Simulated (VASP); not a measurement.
A convergence study with VASP on MnS (rock salt, AFM-II order): one setting is varied, all else stays as given below, so the limit is that of these other settings.

```
CELL_PARAMETERS angstrom
      5.22000     2.61000     2.61000
      2.61000     5.22000     2.61000
      2.61000     2.61000     5.22000
ATOMIC_POSITIONS crystal
  Mn 0.00000 0.00000 0.00000
  Mn 0.50000 0.50000 0.50000
  S  0.25000 0.25000 0.25000
  S  0.75000 0.75000 0.75000
```
Starting moments (μB, in the order of the record's atoms Mn Mn S S): 5.0 -5.0 0.0 0.0.

These are PBE GGA, VASP's PBE PAW potentials (set 64) (plane waves; VASP) values and carry that method's errors. The tightest run used: 550 eV cut-off, 12×12×12 Γ-centred mesh, Gaussian smearing of 0.050 eV, potentials Mn_pv S.

| setting | E (eV/atom) | pressure (GPa) | irreducible k-points |
|---|---|---|---|
| 1×1×1 mesh | -5.2275 | 1.55 | 1 |
| 2×2×2 mesh | -6.8659 | -2.24 | 4 |
| 3×3×3 mesh | -7.0685 | -3.35 | 6 |
| 4×4×4 mesh | -7.0888 | -3.33 | 13 |

These are the cheaper rows. Estimate the results at 12×12×12 mesh, and how far the last row shown lies from them.

```json
[
 {"quantity": "E (eV/atom)", "tightest run": "-7.0999", "last row shown is off by": "0.0111"},
 {"quantity": "pressure (GPa)", "tightest run": "-3.58", "last row shown is off by": "0.24"}
]
```

The compound is MnS in the rock salt, AFM-II order structure. The cell was not relaxed at this level.
